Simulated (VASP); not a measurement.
Input:

```xyz
6
Lattice="3.8465 0.0000 0.0000 -1.9233 3.3312 0.0000 0.0000 0.0000 24.4462" Properties=species:S:1:pos:R:3 pbc="T T T"
Si     1.9233     1.1104     9.4750
Si     0.0000     0.0000     8.6899
Si     0.0000     2.2208    12.6157
Si     1.9233     1.1104    11.8305
Si     0.0000     0.0000    15.7564
Si     0.0000     2.2208    14.9712
```

Computed with r2SCAN meta-GGA, VASP's PBE PAW potentials (set 64) (plane waves; VASP). Numerical set-up: PREC = Normal, EDIFF = 1E-5, 400 eV cut-off, 8×8×1 Γ-centred mesh, first-order Methfessel-Paxton smearing of 0.10 eV, potentials Si.

The ions are relaxed. Which structure does the run end with?

```xyz
6
Lattice="3.8465 0.0000 0.0000 -1.9233 3.3312 0.0000 0.0000 0.0000 24.4462" Properties=species:S:1:pos:R:3 pbc="T T T"
Si     1.9233     1.1104     9.4116
Si     0.0000     0.0000     8.7405
Si     0.0000     2.2208    12.6028
Si     1.9233     1.1104    11.8434
Si     0.0000     0.0000    15.7057
Si     0.0000     2.2208    15.0346
```

How much energy does the relaxation gain?

The energy (σ→0) changes by -14.7 meV/atom, in 6 ionic steps.

```tsv
step	E(σ→0) (eV)	max force (eV/Å)	pressure (GPa)	volume (Å³)
1	-49.8715	0.891	-0.35	313.24
2	-49.9497	0.232	-0.23	313.24
3	-49.9539	0.221	-0.19	313.24
4	-49.9539	0.233	-0.18	313.24
5	-49.9589	0.080	-0.15	313.24
6	-49.9598	0.030	-0.14	313.24
```

The cell is a thin slab with vacuum, built from Si (diamond): (111) face, unreconstructed (1×1), with bare dangling bonds on both sides and run without spin polarization. The real clean surface reconstructs in larger cells, which this cell can't show.
